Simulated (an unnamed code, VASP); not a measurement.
Li2B: VASP beside the unnamed code

File INCAR:

```
SYSTEM = Li2B
  ALGO = Normal
  EDIFF = 1E-6
  EDIFFG = -0.04
  ENCUT = 600
  GGA = PE
  IBRION = 2
  ISIF = 3
  ISMEAR = 0
  LASPH = .TRUE.
  LCHARG = .FALSE.
  LREAL = .FALSE.
  LWAVE = .FALSE.
  NELM = 100
  NSW = 90
  PREC = Accurate
  SIGMA = 0.1
```

Contents of KPOINTS:

```
k-points
0
G
  6 6 6
  0 0 0
```

POSCAR

```
Li2B
1.0
   -2.9049768300      2.9049768300      2.2813512900
    2.9049768300     -2.9049768300      2.2813512900
    2.9049768300      2.9049768300     -2.2813512900
Li B
4 2
Direct
    0.3485988300      0.1514011700      0.5000000000
    0.8485988300      0.3485988300      0.1971976600
    0.6514011700      0.8485988300      0.5000000000
    0.1514011700      0.6514011700      0.8028023400
    0.2500000000      0.2500000000      0.0000000000
    0.7500000000      0.7500000000      0.0000000000
```

Input for the unnamed code:

```yaml
crystal:
  lattice:
    - [-2.90497683, 2.90497683, 2.28135129]
    - [2.90497683, -2.90497683, 2.28135129]
    - [2.90497683, 2.90497683, -2.28135129]
  atoms:
    - { symbol: Li, position: [0.34859883, 0.15140117, 0.5] }
    - { symbol: Li, position: [0.84859883, 0.34859883, 0.19719766] }
    - { symbol: Li, position: [0.65140117, 0.84859883, 0.5] }
    - { symbol: Li, position: [0.15140117, 0.65140117, 0.80280234] }
    - { symbol: B, position: [0.25, 0.25, 0.0] }
    - { symbol: B, position: [0.75, 0.75, 0.0] }
basis:
  ecutwfc: 420
kpoints:
  mp_grid: { grid: [6, 6, 6] }
hamiltonian:
  xc: pbe
scf:
  occupations: { method: gaussian, width: 0.1 }
  lower_state_search: "off"
output:
  forces: true
  stress: true
  eigenvalues: true
relax:
  adjacent_minimum: "off"
  f_tol: 0.04
  max_steps: 70
  cell: { stress_tol: 0.4 }
```

Change from the starting cell: species swapped into the Zr2Al type (I4/mcm, No. 140).

Alike in both runs: task relaxation of cell and atoms; functional PBE; k mesh 6 × 6 × 6; occupations gaussian, width 0.1 eV; no spin polarisation.

|  | VASP | unnamed code |
| --- | --- | --- |
| version | VASP 6.6.1 | unnamed code |
| potentials or method | VASP PAW PBE potentials, release 64 (Li_sv, B) | scalar-relativistic, plane waves, PAW |
| plane-wave cutoff (eV) | 600 | 420 |
| valence electrons in the cell | 18 | 18 |

VASP gave:

```
gap on the k mesh at the Fermi level, each at its own relaxed structure (eV) : none
relaxed volume (Å³/atom)                                                     : 10.89
relaxed cell length with the largest relative difference (Å)                 : 4.759
energy change over the relaxation (meV/atom)                                 : -415
```

Question: What did the unnamed code give for the same quantities?

Answer: gap on the k mesh at the Fermi level, each at its own relaxed structure (eV): none; relaxed volume (Å³/atom): 11.01; relaxed cell length with the largest relative difference (Å): 4.781; energy change over the relaxation (meV/atom): -414.

A gap of «none» marks a metal or a gap that the smearing closes.

Caveats: the cutoff is under 1.25 times the usual one of these potentials, so pressure, stress and relaxed cells hold a basis-set (Pulay) error (VASP); the volume moved by over 15 % (VASP).

Time and hardware:

|  | VASP | unnamed code |
| --- | --- | --- |
| wall time | not given | 27 s |
| run on | 1 core | 1 thread |
| processor | Intel Xeon 6975P-C (Granite Rapids) | Arm Neoverse V1 |
| launch command | `mpirun -np 1 vasp_std > vasp.out` | `dft run input.yaml --threads 1 --pin off --max-ram 2560MiB --backend cpu --events-out ev --progress --plain --runs-dir out` |

Each run was timed once on a host shared with other jobs, which can slow it. The unnamed code's time covers its whole relaxation, of 11 steps. The unnamed code was a development build.
